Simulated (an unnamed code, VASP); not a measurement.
## Cross-check of GeSe2 between VASP and the unnamed code

Wanted: the spread between two codes on one cell, functional and k mesh. The cell is taken from a series of runs on this material, whose earlier steps may have relaxed, scaled, displaced or heated it; both programs get it as it stands.

Main program and level: unnamed code; plane waves, with VASP 6.6.1 beside it; PBE.

## 1. The starting structure

The cell holds 3 atoms: 1 Ge and 2 Se. Cell: a = 3.534 Å, b = 3.508 Å, c = 30.460 Å, α = 90.0°, β = 90.0°, γ = 120.2°. Vacuum lies along c.

Structure file:

```xyz
3
Lattice="3.5341 0.0000 0.0000 -1.7671 3.0300 0.0000 0.0000 0.0000 30.4600" Properties=species:S:1:pos:R:3
Ge    0.0000    2.0187   10.0000
Se    1.7671    1.0107   11.6894
Se    1.7671    1.0107    8.3106
```

## 2. VASP: zone-centre phonons, PBE

Second derivatives magnify differences that forces hide, and they need a tight electronic threshold.

Lines of VASP's logs that name or quote its potential files are left out.

INCAR

```
SYSTEM = GeSe2
PREC = Accurate
ENCUT = 500
EDIFF = 1E-08
NELM = 120
ISMEAR = 1
SIGMA = 0.2
LREAL = .FALSE.
ALGO = Normal
GGA = PE
NBANDS = 19
LORBIT = 11
LWAVE = .FALSE.
LCHARG = .FALSE.
ISIF = 2
IBRION = 8
LASPH = .TRUE.
GGA_COMPAT = .FALSE.
NELMDL = -8
KPAR = 2
```

POSCAR

```
GeSe2
1.0
    3.5341328992      0.0000000000      0.0000000000
   -1.7670664496      3.0300423824      0.0000000000
    0.0000000000      0.0000000000     30.4600000000
Ge Se
1 2
Direct
    0.3331113442      0.6662226884      0.3282994091
    0.6667776612      0.3335553225      0.3837638356
    0.6667776612      0.3335553225      0.2728349826
```

KPOINTS

```
Automatic mesh
0
Gamma
15 15 1
0 0 0
```

The projector-augmented-wave data sets are Ge_d and Se (PBE family, release 64).

Started as:

```bash
> mpirun -np 2 vasp_std
```

Numbers of over 12 decimals in the logs are rounded to 6 here.

Log:

```text
[banner, memory and clock lines left out]
running    2 mpi-ranks, on    1 nodes
 distrk:  each k-point on    1 cores,    2 groups
 distr:  one band on    1 cores,    1 groups

 POSCAR found type information on POSCAR GeSe
 POSCAR found :  2 types and       3 ions
 LDA part: xc-table for (Slater+PW92), standard interpolation
 POSCAR, INCAR and KPOINTS ok, starting setup
 FFT: planning ... GRIDC
 FFT: planning ... GRID_SOFT
 FFT: planning ... GRID
 WAVECAR not read
 entering main loop
       N       E                     dE             d eps       ncg     rms          rms(c)
DAV:   1     0.183091508072E+03    0.18309E+03   -0.10783E+04  2691   0.119E+03
DAV:   2     0.133871159211E+02   -0.16970E+03   -0.16409E+03  3296   0.235E+02
DAV:   3    -0.103326759248E+02   -0.23720E+02   -0.23515E+02  3217   0.106E+02
DAV:   4    -0.111358830822E+02   -0.80321E+00   -0.80143E+00  3304   0.247E+01
DAV:   5    -0.111709656172E+02   -0.35083E-01   -0.35080E-01  3646   0.484E+00
DAV:   6    -0.111713051114E+02   -0.33949E-03   -0.33949E-03  3416   0.428E-01
DAV:   7    -0.111713281345E+02   -0.23023E-04   -0.23023E-04  3753   0.106E-01
DAV:   8    -0.111713285124E+02   -0.37791E-06   -0.37755E-06  3451   0.112E-02    0.433E+00
DAV:   9    -0.110434167754E+02    0.12791E+00   -0.27722E-01  3597   0.558E+00    0.268E+00
DAV:  10    -0.110241292020E+02    0.19288E-01   -0.11970E-01  2671   0.179E+00    0.286E-01
DAV:  11    -0.110239317801E+02    0.19742E-03   -0.98862E-03  2765   0.828E-01    0.184E-01
DAV:  12    -0.110238749493E+02    0.56831E-04   -0.68448E-04  3008   0.173E-01    0.754E-02
DAV:  13    -0.110238971817E+02   -0.22232E-04   -0.25843E-04  3067   0.101E-01    0.257E-02
DAV:  14    -0.110239284906E+02   -0.31309E-04   -0.54178E-05  2732   0.491E-02    0.125E-02
[...]
DAV:  20    -0.110241097059E+02   -0.75123E-05   -0.13615E-07  2588   0.130E-03    0.675E-04
DAV:  21    -0.110241120297E+02   -0.23238E-05   -0.27337E-08  2725   0.100E-03    0.247E-04
DAV:  22    -0.110241132569E+02   -0.12272E-05   -0.33012E-08  2529   0.516E-04    0.166E-04
DAV:  23    -0.110241137422E+02   -0.48531E-06   -0.19984E-09  2695   0.248E-04    0.137E-04
DAV:  24    -0.110241143292E+02   -0.58696E-06   -0.64850E-09  2093   0.256E-04    0.396E-05
DAV:  25    -0.110241144264E+02   -0.97181E-07    0.13305E-09  2604   0.105E-04    0.574E-05
DAV:  26    -0.110241145291E+02   -0.10273E-06    0.10426E-09  2413   0.106E-04    0.128E-05
DAV:  27    -0.110241145358E+02   -0.67093E-08    0.17407E-09  2156   0.470E-05
   1 F= -.11024115E+02 E0= -.11025972E+02  d E =0.557202E-02
 Linear response reoptimize wavefunctions to high precision
DAV:   1    -0.110241145429E+02   -0.70863E-08    0.17287E-09  2329   0.346E-05
DAV:   2    -0.110241145429E+02    0.23647E-10    0.17562E-09  1774   0.196E-05
DAV:   3    -0.110241145428E+02    0.23647E-10    0.17490E-09  1585   0.144E-05
 Linear response DOF=           6
 Linear response progress:
  Degree of freedom:   1/  6
       N       E                     dE             d eps       ncg     rms          rms(c)
RMM:   1    -0.183324147005E+00   -0.18332E+00    0.66502E+00  4865   0.539E+01
RMM:   2    -0.189227661548E+00   -0.59035E-02   -0.10007E-02  7973   0.735E-01    0.518E-02
RMM:   3    -0.189163707789E+00    0.63954E-04   -0.59258E-04  8398   0.215E-01    0.318E-02
RMM:   4    -0.188905270624E+00    0.25844E-03   -0.68428E-05  8559   0.904E-02    0.318E-03
RMM:   5    -0.188909659335E+00   -0.43887E-05   -0.10852E-05  9119   0.344E-02    0.168E-03
RMM:   6    -0.188919612651E+00   -0.99533E-05   -0.22635E-06  9247   0.135E-02    0.514E-04
RMM:   7    -0.188922936688E+00   -0.33240E-05   -0.47943E-07  9303   0.504E-03    0.223E-04
RMM:   8    -0.188923198209E+00   -0.26152E-06   -0.25536E-07  9182   0.226E-03    0.354E-05
RMM:   9    -0.188923514113E+00   -0.31590E-06   -0.18104E-07  9524   0.928E-04    0.235E-05
RMM:  10    -0.188923589693E+00   -0.75580E-07   -0.13238E-07  9334   0.440E-04    0.661E-06
RMM:  11    -0.188923672173E+00   -0.82480E-07   -0.90915E-08  9734   0.211E-04    0.443E-06
RMM:  12    -0.188923733587E+00   -0.61414E-07   -0.68543E-08  9700   0.111E-04    0.173E-06
RMM:  13    -0.188923714385E+00    0.19201E-07   -0.46857E-08  9094   0.604E-05    0.186E-06
RMM:  14    -0.188923738161E+00   -0.23775E-07   -0.34466E-08  9265   0.346E-05    0.325E-07
RMM:  15    -0.188923731263E+00    0.68978E-08   -0.23473E-08  6709   0.211E-05    0.114E-06
 first order change of Fermi-energy   0.20652E-04
 force on displaced ion       1 direction 1 :  -3.122   0.001   0.000
 Linear response progress:
  Degree of freedom:   2/  6
       N       E                     dE             d eps       ncg     rms          rms(c)
RMM:   1    -0.183184414682E+00   -0.18318E+00    0.66757E+00  2755   0.540E+01
RMM:   2    -0.189089622463E+00   -0.59052E-02   -0.99598E-03  4505   0.736E-01    0.518E-02
RMM:   3    -0.189033245737E+00    0.56377E-04   -0.60503E-04  4730   0.215E-01    0.318E-02
RMM:   4    -0.188775148708E+00    0.25810E-03   -0.77167E-05  4846   0.908E-02    0.329E-03
RMM:   5    -0.188776585472E+00   -0.14368E-05   -0.12898E-05  5212   0.348E-02    0.167E-03
RMM:   6    -0.188785898624E+00   -0.93132E-05   -0.20328E-06  5278   0.135E-02    0.518E-04
RMM:   7    -0.188789454135E+00   -0.35555E-05   -0.47084E-07  5236   0.506E-03    0.216E-04
[...]
RMM:  13    -0.188789978359E+00    0.80417E-08   -0.17030E-08  5291   0.586E-05    0.934E-07
 first order change of Fermi-energy   0.10100E-01
 force on displaced ion       1 direction 2 :   0.000  -3.284   0.000
 Linear response progress:
  Degree of freedom:   3/  6
       N       E                     dE             d eps       ncg     rms          rms(c)
RMM:   1    -0.210755745292E+00   -0.21076E+00    0.62903E+00  2771   0.544E+01
RMM:   2    -0.216486925894E+00   -0.57312E-02   -0.11562E-02  4470   0.758E-01    0.107E-01
RMM:   3    -0.216244391491E+00    0.24253E-03   -0.76640E-04  4773   0.241E-01    0.715E-02
RMM:   4    -0.216082909810E+00    0.16148E-03   -0.23420E-04  4921   0.111E-01    0.399E-02
RMM:   5    -0.215896285297E+00    0.18662E-03   -0.62711E-05  4901   0.609E-02    0.861E-03
RMM:   6    -0.215910970471E+00   -0.14685E-04   -0.10011E-05  5362   0.216E-02    0.357E-03
RMM:   7    -0.215942620935E+00   -0.31650E-04   -0.21500E-06  5139   0.857E-03    0.897E-04
RMM:   8    -0.215943630041E+00   -0.10091E-05   -0.41019E-07  5175   0.400E-03    0.483E-04
RMM:   9    -0.215945333214E+00   -0.17032E-05   -0.13871E-07  5279   0.197E-03    0.132E-04
RMM:  10    -0.215946614888E+00   -0.12817E-05   -0.58763E-07  5270   0.110E-03    0.826E-05
RMM:  11    -0.215946457152E+00    0.15774E-06   -0.27993E-07  5142   0.648E-04    0.568E-05
RMM:  12    -0.215946649578E+00   -0.19243E-06   -0.31011E-07  5242   0.457E-04    0.249E-05
RMM:  13    -0.215946395754E+00    0.25382E-06   -0.24381E-07  5253   0.274E-04    0.184E-05
RMM:  14    -0.215946490094E+00   -0.94340E-07   -0.17076E-07  5457   0.187E-04    0.839E-06
RMM:  15    -0.215946552411E+00   -0.62317E-07   -0.54012E-08  5350   0.139E-04    0.472E-06
RMM:  16    -0.215946620943E+00   -0.68532E-07   -0.49987E-09  5356   0.883E-05    0.191E-06
RMM:  17    -0.215946627605E+00   -0.66622E-08   -0.23689E-08  5447   0.506E-05    0.124E-06
 first order change of Fermi-energy   0.81398E-03
 force on displaced ion       1 direction 3 :  -0.000  -0.014  -5.278
 Linear response progress:
  Degree of freedom:   4/  6
       N       E                     dE             d eps       ncg     rms          rms(c)
RMM:   1    -0.741940391708E-01   -0.74194E-01    0.45514E-02  9586   0.128E+00
RMM:   2    -0.740007254509E-01    0.19331E-03   -0.38455E-03  7498   0.327E-01    0.833E-02
RMM:   3    -0.742319570955E-01   -0.23123E-03   -0.15424E-04  7792   0.725E-02    0.446E-02
RMM:   4    -0.745363020860E-01   -0.30434E-03   -0.45476E-05  8502   0.408E-02    0.614E-03
RMM:   5    -0.745435227677E-01   -0.72207E-05   -0.19042E-06  8839   0.873E-03    0.208E-03
RMM:   6    -0.745401269270E-01    0.33958E-05   -0.17352E-07  8807   0.246E-03    0.892E-04
RMM:   7    -0.745425752162E-01   -0.24483E-05   -0.44001E-08  8824   0.910E-04    0.580E-04
RMM:   8    -0.745453588573E-01   -0.27836E-05   -0.62297E-08  8726   0.527E-04    0.112E-04
RMM:   9    -0.745460129151E-01   -0.65406E-06   -0.66120E-08  9028   0.163E-04    0.414E-05
RMM:  10    -0.745459075656E-01    0.10535E-06   -0.97106E-09  8835   0.730E-05    0.855E-06
RMM:  11    -0.745459551545E-01   -0.47589E-07   -0.57644E-08  9422   0.221E-05    0.491E-06
RMM:  12    -0.745459984378E-01   -0.43283E-07    0.31398E-09  8663   0.963E-06    0.963E-07
RMM:  13    -0.745459997914E-01   -0.13535E-08    0.89327E-09  7413   0.240E-06    0.366E-07
 first order change of Fermi-energy  -0.42599E-04
 force on displaced ion       2 direction 1 :   0.231   0.007  -0.000
 Linear response progress:
  Degree of freedom:   5/  6
       N       E                     dE             d eps       ncg     rms          rms(c)
RMM:   1    -0.740731604309E-01   -0.74073E-01    0.43491E-02  5417   0.128E+00
RMM:   2    -0.737252117921E-01    0.34795E-03   -0.39546E-03  4263   0.331E-01    0.830E-02
RMM:   3    -0.739602567147E-01   -0.23504E-03   -0.15405E-04  4403   0.728E-02    0.445E-02
RMM:   4    -0.742645067116E-01   -0.30425E-03   -0.47326E-05  4879   0.408E-02    0.651E-03
RMM:   5    -0.742699811080E-01   -0.54744E-05   -0.28251E-06  4942   0.864E-03    0.435E-03
RMM:   6    -0.742695043227E-01    0.47679E-06   -0.37112E-07  4889   0.429E-03    0.129E-03
RMM:   7    -0.742687962125E-01    0.70811E-06   -0.76783E-08  5046   0.120E-03    0.561E-04
RMM:   8    -0.742736856925E-01   -0.48895E-05   -0.20727E-08  4922   0.663E-04    0.960E-05
RMM:   9    -0.742739592504E-01   -0.27356E-06   -0.81084E-09  5120   0.171E-04    0.353E-05
RMM:  10    -0.742738322048E-01    0.12705E-06   -0.68689E-09  4926   0.804E-05    0.933E-06
RMM:  11    -0.742738759070E-01   -0.43702E-07   -0.15076E-08  5120   0.219E-05    0.430E-06
RMM:  12    -0.742739170070E-01   -0.41100E-07    0.43684E-09  4947   0.126E-05    0.110E-06
RMM:  13    -0.742739233697E-01   -0.63627E-08    0.43845E-09  4682   0.440E-06    0.804E-07
 first order change of Fermi-energy  -0.50089E-02
 force on displaced ion       2 direction 2 :  -0.000   0.168  -0.046
 Linear response progress:
  Degree of freedom:   6/  6
       N       E                     dE             d eps       ncg     rms          rms(c)
RMM:   1    -0.122965097055E+00   -0.12297E+00    0.58640E-02  5054   0.151E+00
RMM:   2    -0.121043642727E+00    0.19215E-02   -0.60572E-03  4565   0.367E-01    0.907E-02
RMM:   3    -0.121066465813E+00   -0.22823E-04   -0.15451E-04  4763   0.683E-02    0.539E-02
RMM:   4    -0.121096879882E+00   -0.30414E-04   -0.95689E-05  4788   0.377E-02    0.378E-02
RMM:   5    -0.121095373249E+00    0.15066E-05   -0.23532E-05  4847   0.222E-02    0.758E-03
RMM:   6    -0.121109936801E+00   -0.14564E-04   -0.76253E-07  4631   0.681E-03    0.251E-03
RMM:   7    -0.121109700435E+00    0.23637E-06   -0.20110E-07  4938   0.286E-03    0.509E-04
RMM:   8    -0.121110104811E+00   -0.40438E-06   -0.22672E-08  4676   0.150E-03    0.289E-04
RMM:   9    -0.121111936113E+00   -0.18313E-05   -0.45952E-08  4984   0.842E-04    0.144E-04
RMM:  10    -0.121113258964E+00   -0.13229E-05   -0.30490E-08  4769   0.610E-04    0.890E-05
RMM:  11    -0.121114093558E+00   -0.83459E-06   -0.37991E-08  4950   0.393E-04    0.586E-05
RMM:  12    -0.121114435510E+00   -0.34195E-06   -0.44579E-08  4851   0.264E-04    0.252E-05
RMM:  13    -0.121114525980E+00   -0.90471E-07   -0.13053E-07  5163   0.140E-04    0.152E-05
RMM:  14    -0.121114520108E+00    0.58717E-08   -0.39981E-08  5199   0.871E-05    0.716E-06
 first order change of Fermi-energy  -0.40942E+00
 force on displaced ion       2 direction 3 :   0.000  -0.052  -6.044
 Linear response finished
```

From OUTCAR (step 2):

```text
ion  position               nearest neighbor table
   1  0.333  0.666  0.328-   3 2.63   2 2.63   3 2.64   2 2.64   3 2.64   2 2.64
   2  0.667  0.334  0.384-   1 2.63   1 2.64   1 2.64
   3  0.667  0.334  0.273-   1 2.63   1 2.64   1 2.64

  LATTYP: Found a base centered orthorhombic cell.
 ALAT       =     3.5341328992
 B/A-ratio  =     1.7147302995
 C/A-ratio  =     8.6188043486

 Subroutine GETGRP returns: Found  4 space group operations
 (whereof  2 operations were pure point group operations)

The static configuration has the point symmetry C_1h.
 The point group associated with its full space group is C_2v.

 Found     64 irreducible k-points:

   k-points           NKPTS =     64   k-points in BZ     NKDIM =     64   number of bands    NBANDS=     19

   dimension x,y,z NGX =    28 NGY =   28 NGZ =  224
   dimension x,y,z NGXF=    56 NGYF=   56 NGZF=  448

   ENCUT  =  500.0 eV  36.75 Ry    6.06 a.u.   6.44  6.40 55.54*2*pi/ulx,y,z

   NELECT =      26.0000    total number of electrons

 k-points in reciprocal lattice and weights: Automatic mesh
   0.00000000  0.00000000  0.00000000       0.004
   0.06666667  0.00000000  0.00000000       0.018
   0.13333333  0.00000000  0.00000000       0.018
   0.20000000  0.00000000  0.00000000       0.018
   0.26666667  0.00000000  0.00000000       0.018
   0.33333333  0.00000000  0.00000000       0.018
   0.40000000  0.00000000  0.00000000       0.018
   0.46666667  0.00000000  0.00000000       0.018
   0.00000000  0.06666667  0.00000000       0.009
[...]
0.00000000  0.46666667  0.00000000       0.009
   0.06666667  0.46666667  0.00000000       0.009

 average (electrostatic) potential at core
       1 -83.1190       2 -61.6961       3 -61.6961

  Total        0.1515785      0.4591450      0.0368716      0.0000000      0.0000000      0.0000000
  in kB        0.7445376      2.2552720      0.1811093      0.0000000      0.0000000      0.0000000
  external PRESSURE =       1.0603063 kB  Pullay stress =       0.0000000 kB

  energy-cutoff  :      500.00
  volume of cell :      326.18
      direct lattice vectors                 reciprocal lattice vectors
     3.534132899  0.000000000  0.000000000     0.282954837  0.165014193  0.000000000
    -1.767066450  3.030042382  0.000000000     0.000000000  0.330028387  0.000000000
     0.000000000  0.000000000 30.460000000     0.000000000  0.000000000  0.032829941

 POSITION                                       TOTAL-FORCE (eV/Angst)
 -----------------------------------------------------------------------------------
      0.00000      2.01868     10.00000        -0.000000     -0.000333      0.000000
      1.76707      1.01069     11.68945         0.000000      0.000167      0.015950
      1.76707      1.01069      8.31055         0.000000      0.000167     -0.015950
 -----------------------------------------------------------------------------------
    total drift:                               -0.000002     -0.000243     -0.000135

 Eigenvectors and eigenvalues of the dynamical matrix
 ----------------------------------------------------

   1 f  =    5.396240 THz    33.905575 2PiTHz  179.999185 cm-1    22.317045 meV
             X         Y         Z           dx          dy          dz
      0.000000  2.018683 10.000000     0.000000    0.023822    0.000000
      1.767066  1.010687 11.689446    -0.000000   -0.011194   -0.706817
      1.767066  1.010687  8.310554    -0.000000   -0.011194    0.706817

   2 f  =    5.105937 THz    32.081550 2PiTHz  170.315736 cm-1    21.116450 meV
             X         Y         Z           dx          dy          dz
      0.000000  2.018683 10.000000     0.000000   -0.000000    0.825481
      1.767066  1.010687 11.689446    -0.000000   -0.004163   -0.399091
      1.767066  1.010687  8.310554    -0.000000    0.004163   -0.399091

   3 f  =    4.033527 THz    25.343395 2PiTHz  134.543963 cm-1    16.681318 meV
             X         Y         Z           dx          dy          dz
      0.000000  2.018683 10.000000    -0.000000   -0.823607   -0.000000
      1.767066  1.010687 11.689446     0.000000    0.400533   -0.020222
      1.767066  1.010687  8.310554     0.000000    0.400533    0.020222

   4 f  =    3.939977 THz    24.755608 2PiTHz  131.423500 cm-1    16.294430 meV
             X         Y         Z           dx          dy          dz
      0.000000  2.018683 10.000000     0.822779   -0.000000   -0.000000
      1.767066  1.010687 11.689446    -0.401893    0.000000   -0.000000
      1.767066  1.010687  8.310554    -0.401893    0.000000    0.000000

   5 f/i=    0.019685 THz     0.123687 2PiTHz    0.656635 cm-1     0.081412 meV
             X         Y         Z           dx          dy          dz
      0.000000  2.018683 10.000000     0.000000   -0.000000   -0.564408
      1.767066  1.010687 11.689446     0.000000    0.000127   -0.583714
      1.767066  1.010687  8.310554     0.000000   -0.000127   -0.583714

   6 f/i=    0.026645 THz     0.167413 2PiTHz    0.888766 cm-1     0.110193 meV
             X         Y         Z           dx          dy          dz
      0.000000  2.018683 10.000000     0.000000   -0.566660    0.000000
      1.767066  1.010687 11.689446     0.000000   -0.582622   -0.000322
      1.767066  1.010687  8.310554     0.000000   -0.582622    0.000322

   7 f/i=    0.034092 THz     0.214203 2PiTHz    1.137171 cm-1     0.140991 meV
             X         Y         Z           dx          dy          dz
      0.000000  2.018683 10.000000     0.568362    0.000000    0.000000
      1.767066  1.010687 11.689446     0.581792    0.000000    0.000000
      1.767066  1.010687  8.310554     0.581792    0.000000    0.000000

   8 f/i=    2.503144 THz    15.727716 2PiTHz   83.495889 cm-1    10.352166 meV
             X         Y         Z           dx          dy          dz
      0.000000  2.018683 10.000000     0.000000   -0.000000    0.004961
      1.767066  1.010687 11.689446     0.000000    0.707095   -0.002245
      1.767066  1.010687  8.310554    -0.000000   -0.707095   -0.002245

   9 f/i=    2.538957 THz    15.952738 2PiTHz   84.690496 cm-1    10.500278 meV
             X         Y         Z           dx          dy          dz
      0.000000  2.018683 10.000000     0.000000    0.000000    0.000000
      1.767066  1.010687 11.689446    -0.707107    0.000000    0.000000
      1.767066  1.010687  8.310554     0.707107   -0.000000   -0.000000

 ELASTIC MODULI CONTR FROM IONIC RELAXATION (kBar)
 Direction    XX          YY          ZZ          XY          YZ          ZX
 --------------------------------------------------------------------------------
 XX         -12.9739    -13.3323    -57.0435     -0.0000      0.0000     -0.0000
 YY         -13.3323    -16.5243    -64.1679      0.0000      0.0000      0.0000
 ZZ         -57.0435    -64.1679   -261.7118     -0.0000      0.0000      0.0000
 XY          -0.0000      0.0000     -0.0000     -0.2495     -0.0000      0.0000
 YZ           0.0000      0.0000      0.0000     -0.0000     -0.0039      0.0000
 ZX          -0.0000      0.0000      0.0000      0.0000      0.0000     -0.0000
 --------------------------------------------------------------------------------
```

[end of part 1 of 2]

[Lines on the potential files, build, host, timing and source positions are cut from VASP's logs without a mark.]

[Logs are printed without paths, hosts, clocks, repeated set-up lines and the standing remarks that a program may print on its own settings, such as how far it seeks lower states.]

[Hosts, paths, dates, database ids (printed as entryN), source tags and the programs' standing remarks are cut or masked in the printed files.]

[VASP runs that did not converge can be left out without a line of their own.]
